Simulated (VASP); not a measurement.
Method: PBE GGA, VASP's PBE PAW potentials (set 64) (plane waves; VASP).

VASP ran on this input.

**POSCAR**
```
AsSi62
1
   10.9370747000     0.0000000000     0.0000000000
    0.0000000000    10.9370747000     0.0000000000
    0.0000000000     0.0000000000    10.9370747000
Si As
62 1
Direct
  0.4989924724   0.0003212249   0.0003712337
  0.6271538816   0.1252398718   0.1253624214
  0.7501547076   0.2502453906   0.9995009858
  0.8747249527   0.3740222856   0.1253468839
  0.7502656252   0.9991846672   0.2500260434
  0.8748765655   0.1251578551   0.3735441962
  0.9998239734   0.9997240082   0.9999169137
  0.1252051954   0.1249834429   0.1249874377
  0.2505641735   0.2496772383   0.0011533753
  0.3775364378   0.3761902449   0.1273802154
  0.5003387697   0.4999647406   0.0002882974
  0.6247040838   0.6241139873   0.1260138668
  0.7499144467   0.7496447812   0.0003112378
  0.8753722900   0.8742213197   0.1246522297
  0.2503401133   0.0008125302   0.2497172703
  0.3769176508   0.1266334604   0.3766233072
  0.4995078916   0.2469983319   0.2480989564
  0.7505990975   0.4999400206   0.2479536525
  0.8731661500   0.6232414084   0.3752294507
  0.4999403011   0.9996073566   0.5002938593
  0.6242453168   0.1258804117   0.6239748525
  0.7506195945   0.2469918978   0.4999101386
  0.8726730729   0.3753939147   0.6226902526
  0.7499643293   0.0004851274   0.7496976892
  0.8751936549   0.1248336258   0.8745736018
  0.9995314894   0.5002664189   0.0002908374
  0.1250843573   0.6246622321   0.1259143719
  0.2492469146   0.7503189829   0.0009483870
  0.3751581252   0.8748292456   0.1259307891
  0.0001517124   0.2503233311   0.2501493007
  0.1250266901   0.3749795939   0.3749923612
  0.2505487231   0.5001695603   0.2518312972
  0.3749638047   0.6255849820   0.3768457702
  0.4999875192   0.7495321242   0.2515702134
  0.6250474210   0.8749065601   0.3749802036
  0.9995727365   0.0002284622   0.5005383234
  0.1249730285   0.1260128438   0.6248272094
  0.2503219948   0.2518411572   0.5003203460
  0.3749621013   0.3768855920   0.6253828998
  0.6232694861   0.6257967239   0.6255866288
  0.7484588584   0.7494389996   0.4999693994
  0.8743054146   0.8748437516   0.6248161258
  0.2492381775   0.0009276693   0.7504580637
  0.3752650150   0.1260449319   0.8748779149
  0.4999053938   0.2516866709   0.7495131192
  0.6250466983   0.3749927264   0.8749507922
  0.7483325244   0.4999719362   0.7492666220
  0.8742738685   0.6246474166   0.8747920785
  0.9992393204   0.7494673275   0.2500854025
  0.1254482035   0.8750677503   0.3749031078
  0.9991050162   0.4995279652   0.4994961802
  0.1234481166   0.6249530826   0.6251594909
  0.2488862406   0.7503427622   0.5020964790
  0.3744440817   0.8756518466   0.6254941634
  0.9988331456   0.2500442879   0.7494245006
  0.1254367417   0.3749292440   0.8750027019
  0.2490382463   0.5018360864   0.7505363220
  0.3745879867   0.6250051269   0.8761545810
  0.4975733528   0.7507382430   0.7511751360
  0.6256399246   0.8752274755   0.8750430012
  0.9988453269   0.7504338462   0.7505926676
  0.1250991848   0.8749759569   0.8749924592
  0.5104183088   0.4895509419   0.4895483825
```

**INCAR**
```
! general
SYSTEM     = AsSi62
PREC       = Normal
ENCUT      = 400
LREAL      = Auto   ! projection in real space or not
LASPH      = T   ! aspherical one-centre terms
ISYM       = 0
NELECT     = 252.0

! electronic loop
EDIFF      = 1E-6   ! SCF stop (eV)
NELM       = 100
NELMIN     = 4
ALGO       = Fast
LMAXMIX    = 4   ! l cut-off of mixed one-centre charges

! smearing
ISMEAR     = 0
SIGMA      = 0.05   ! width (eV)

! functional
GGA        = PE   ! PBE

! spin
ISPIN      = 2   ! spin-polarised
MAGMOM     = 63*0.0317
NUPDOWN    = 2

! output
LWAVE      = T
LCHARG     = F
LORBIT     = 11   ! lm-projected

! other
LHYPERFINE = T
```

**KPOINTS**
```
Automatic mesh
0
Gamma
1 1 1
0 0 0
```

POTCAR, in this order: Si As (PBE.64 set). Program: vasp_gam. Read from the step before: WAVECAR.

The resulting files:

### OUTCAR
```
 ion  position               nearest neighbor table
   1  0.499  0.000  0.000-  29 2.37  44 2.37  60 2.38   2 2.39
   2  0.627  0.125  0.125-  17 2.35   5 2.36   3 2.36   1 2.39
   3  0.750  0.250  1.000-   2 2.36   4 2.36  46 2.36  25 2.37
   4  0.875  0.374  0.125-  18 2.35  30 2.36   3 2.36  26 2.37
   5  0.750  0.999  0.250-   2 2.36   6 2.36  35 2.36  14 2.37
   6  0.875  0.125  0.374-  22 2.35  30 2.36   5 2.36  36 2.38
   7  1.000  1.000  1.000-  14 2.37  62 2.37  25 2.37   8 2.37
   8  0.125  0.125  0.125-   9 2.36  15 2.36  30 2.37   7 2.37
   9  0.251  0.250  0.001-   8 2.36  44 2.37  56 2.38  10 2.40
  10  0.378  0.376  0.127-  17 2.35  11 2.36  32 2.37   9 2.40
  11  0.500  0.500  0.000-  10 2.36  12 2.36  58 2.37  46 2.37
  12  0.625  0.624  0.126-  18 2.35  11 2.36  34 2.37  13 2.38
  13  0.750  0.750  0.000-  14 2.36  48 2.37  60 2.37  12 2.38
  14  0.875  0.874  0.125-  49 2.36  13 2.36   7 2.37   5 2.37
  15  0.250  0.001  0.250-   8 2.36  29 2.37  50 2.37  16 2.40
  16  0.377  0.127  0.377-  17 2.35  20 2.36  38 2.37  15 2.40
  17  0.500  0.247  0.248-  16 2.35  10 2.35   2 2.35
  18  0.751  0.500  0.248-  12 2.35   4 2.35  19 2.36
  19  0.873  0.623  0.375-  18 2.36  51 2.36  41 2.37  49 2.38
  20  0.500  1.000  0.500-  16 2.36  21 2.36  54 2.37  35 2.37
  21  0.624  0.126  0.624-  22 2.35  20 2.36  45 2.37  24 2.38
  22  0.751  0.247  0.500-  21 2.35   6 2.35  23 2.36
  23  0.873  0.375  0.623-  22 2.36  51 2.36  47 2.37  55 2.39
  24  0.750  0.000  0.750-  25 2.36  42 2.37  60 2.37  21 2.38
  25  0.875  0.125  0.875-  55 2.36  24 2.36   7 2.37   3 2.37
  26  1.000  0.500  0.000-  48 2.37  27 2.37   4 2.37  56 2.38
  27  0.125  0.625  0.126-  28 2.37  49 2.37  26 2.37  32 2.37
  28  0.249  0.750  0.001-  62 2.37  27 2.37  29 2.37  58 2.37
  29  0.375  0.875  0.126-  15 2.37   1 2.37  28 2.37  34 2.37
  30  0.000  0.250  0.250-   6 2.36   4 2.36  31 2.36   8 2.37
  31  0.125  0.375  0.375-  38 2.36  32 2.36  30 2.36  51 2.37
  32  0.251  0.500  0.252-  31 2.36  33 2.37  10 2.37  27 2.37
  33  0.375  0.626  0.377-  34 2.36  32 2.37  53 2.37  63 2.43
  34  0.500  0.750  0.252-  35 2.36  33 2.36  12 2.37  29 2.37
  35  0.625  0.875  0.375-  34 2.36  41 2.36   5 2.36  20 2.37
  36  1.000  0.000  0.501-  42 2.37  37 2.37   6 2.38  50 2.38
  37  0.125  0.126  0.625-  55 2.37  43 2.37  36 2.37  38 2.37
  38  0.250  0.252  0.500-  31 2.36  39 2.37  16 2.37  37 2.37
  39  0.375  0.377  0.625-  45 2.36  38 2.37  57 2.37  63 2.43
...
```

**OSZICAR**
```
       N       E                     dE             d eps       ncg     rms          rms(c)
DAV:   1    -0.337920815082E+03   -0.33792E+03   -0.27792E-05   768   0.866E-03    0.841E-03
RMM:   2    -0.337920811960E+03    0.31215E-05   -0.10898E-05   637   0.491E-03    0.523E-03
RMM:   3    -0.337920812573E+03   -0.61262E-06   -0.27478E-06   485   0.302E-03    0.317E-03
RMM:   4    -0.337920812708E+03   -0.13542E-06   -0.10008E-06   426   0.158E-03
   1 F= -.33792081E+03 E0= -.33791070E+03  d E =-.202296E-01  mag=     2.0000
```

### OUTCAR
```
------------------------ aborting loop because EDIFF is reached ----------------------------------------
  FORCE on cell =-STRESS in cart. coord.  units (eV):
  Direction    XX          YY          ZZ          XY          YZ          ZX
  --------------------------------------------------------------------------------------
  Total       -6.9032026     -6.0217280     -6.3614764     -0.8682738     -1.0376721     -1.4880623
  in kB       -8.4539109     -7.3744254     -7.7904935     -1.0633194     -1.2707707     -1.8223348
  external PRESSURE =      -7.8729433 kB  Pullay stress =       0.0000000 kB
  volume of cell :     1308.29
      direct lattice vectors                 reciprocal lattice vectors
    10.937074700  0.000000000  0.000000000     0.091432127  0.000000000  0.000000000
     0.000000000 10.937074700  0.000000000     0.000000000  0.091432127  0.000000000
     0.000000000  0.000000000 10.937074700     0.000000000  0.000000000  0.091432127
 POSITION                                       TOTAL-FORCE (eV/Angst)
 -----------------------------------------------------------------------------------
      5.45752      0.00351      0.00406        -0.000065     -0.001759     -0.001866
      6.85923      1.36976      1.37110        -0.002102     -0.008346     -0.011895
      8.20450      2.73695     10.93162         0.002103      0.002229      0.010141
      9.56693      4.09071      1.37093         0.007192     -0.001107     -0.009349
      8.20571     10.92816      2.73455         0.003665      0.007856     -0.000181
      9.56859      1.36886      4.08548         0.011239     -0.010901      0.006471
     10.93515     10.93406     10.93617         0.002750      0.006693     -0.000927
      1.36938      1.36695      1.36700         0.000796      0.005777      0.008256
      2.74044      2.73074      0.01261         0.004136      0.011498     -0.006999
      4.12914      4.11442      1.39317         0.008866     -0.000065     -0.004172
      5.47224      5.46815      0.00315        -0.009366      0.009673      0.004432
      6.83244      6.82598      1.37822         0.009992      0.003681      0.000373
      8.20187      8.19892      0.00340        -0.010566     -0.001948     -0.000777
      9.57401      9.56142      1.36333        -0.001733     -0.001498      0.007188
      2.73799      0.00889      2.73118         0.006255     -0.001753      0.012844
      4.12238      1.38500      4.11916         0.008238      0.002164     -0.004271
      5.46316      2.70144      2.71348         0.003965     -0.007622     -0.006028
      8.20936      5.46788      2.71189         0.002932      0.000234     -0.019134
      9.54988      6.81644      4.10391        -0.000441     -0.005424     -0.002424
      5.46788     10.93278      5.47175        -0.007996      0.003637      0.011916
      6.82742      1.37676      6.82446         0.007140     -0.004005      0.007718
      8.20958      2.70137      5.46755        -0.004520     -0.012492     -0.001532
      9.54449      4.10571      6.81041         0.004148     -0.011090     -0.007611
      8.20242      0.00531      8.19950        -0.009996     -0.003953     -0.001758
      9.57206      1.36531      9.56528        -0.000015      0.003256     -0.006384
     10.93195      5.47145      0.00318         0.007280      0.006186     -0.006396
      1.36806      6.83198      1.37713        -0.006217     -0.006949     -0.005490
      2.72603      8.20629      0.01037        -0.005056     -0.001685      0.005828
      4.10313      9.56807      1.37731         0.011401     -0.002126     -0.003491
      0.00166      2.73780      2.73590        -0.007281      0.001779      0.002240
      1.36743      4.10118      4.10132        -0.009448      0.001797     -0.004834
      2.74027      5.47039      2.75430        -0.011154      0.002579      0.000421
      4.10101      6.84207      4.12159        -0.001374     -0.005233     -0.002253
      5.46840      8.19769      2.75144         0.001160      0.005896     -0.008943
      6.83619      9.56892      4.10119         0.005353      0.013819      0.000627
     10.93240      0.00250      5.47443         0.006600     -0.002761     -0.002166
      1.36684      1.37821      6.83378        -0.010298     -0.005710     -0.004499
      2.73779      2.75441      5.47204        -0.006680     -0.005484     -0.000609
      4.10099      4.12203      6.83986         0.003325     -0.001302     -0.004558
      6.81674      6.84439      6.84209        -0.000074      0.001336      0.006584
      8.18595      8.19667      5.46820         0.003031     -0.001775     -0.003381
      9.56234      9.56823      6.83366         0.000261     -0.000579     -0.011406
      2.72594      0.01015      8.20782        -0.004864      0.009512      0.005958
      4.10430      1.37856      9.56861         0.005905     -0.009671      0.000344
      5.46750      2.75272      8.19748         0.002661     -0.009306      0.006715
      6.83618      4.10132      9.56940         0.008094      0.000123      0.007336
      8.18457      5.46823      8.19479        -0.000037     -0.000392      0.008225
      9.56200      6.83182      9.56767         0.003278     -0.012817      0.001549
     10.92876      8.19698      2.73520         0.000444     -0.001727      0.009086
      1.37204      9.57068      4.10034         0.000702     -0.004152      0.003502
     10.92729      5.46337      5.46303        -0.005236      0.006719      0.005094
      1.35016      6.83516      6.83742        -0.007283      0.004559      0.008744
      2.72209      8.20655      5.49147        -0.002432      0.000513      0.010848
      4.09532      9.57707      6.84108        -0.005764      0.009277     -0.002758
     10.92431      2.73475      8.19651         0.003409      0.007597      0.001822
      1.37191      4.10063      9.56997        -0.002458     -0.001115      0.000811
      2.72375      5.48862      8.20867        -0.004459      0.018444      0.000049
      4.09690      6.83573      9.58257        -0.006702      0.005040      0.002770
      5.44200      8.21088      8.21566        -0.007497      0.002948      0.005935
      6.84267      9.57243      9.57041        -0.005583     -0.005478     -0.006431
     10.92445      8.20755      8.20929         0.003202     -0.000994     -0.003518
      1.36822      9.56968      9.56986         0.004851     -0.005765     -0.006663
      5.58248      5.35426      5.35423         0.002324      0.002167     -0.001125
 -----------------------------------------------------------------------------------
    total drift:                               -0.032202      0.000888      0.039657
  FREE ENERGIE OF THE ION-ELECTRON SYSTEM (eV)
  ---------------------------------------------------
  free  energy   TOTEN  =      -337.9208127085 eV

  energy  without entropy=     -337.9005830893  energy(sigma->0) =     -337.91069790

 total charge

# of ion       s       p       d       tot
------------------------------------------
    1        0.743   0.926   0.000   1.669
    2        0.740   0.937   0.000   1.677
    3        0.738   0.944   0.000   1.682
    4        0.739   0.937   0.000   1.676
    5        0.739   0.943   0.000   1.682
    6        0.739   0.937   0.000   1.676
    7        0.739   0.938   0.000   1.677
    8        0.738   0.943   0.000   1.680
    9        0.745   0.924   0.000   1.669
   10        0.741   0.931   0.000   1.672
   11        0.738   0.944   0.000   1.683
   12        0.740   0.936   0.000   1.676
   13        0.743   0.931   0.000   1.674
   14        0.738   0.943   0.000   1.681
   15        0.745   0.926   0.000   1.670
   16        0.741   0.933   0.000   1.674
   17        0.780   0.853   0.000   1.633
   18        0.782   0.859   0.000   1.642
   19        0.740   0.931   0.000   1.671
   20        0.738   0.945   0.000   1.683
   21        0.740   0.937   0.000   1.676
...
```
(Selected blocks of OUTCAR.)

The cell is charged, with a uniform compensating background.  The supercell is sampled at Γ alone, which is coarse: total energies, pressure and levels can be off, energies of defects by several tenths of an eV.

The cell is a supercell with a defect, built from Si (diamond): As_Si-vac_Si, charge +1.  NUPDOWN holds it in a triplet (2 μB), which needn't be the ground state: the lowest empty spin-down level (5.74 eV) lies below the highest filled spin-up level (5.99 eV), which points to a lower state with less spin.
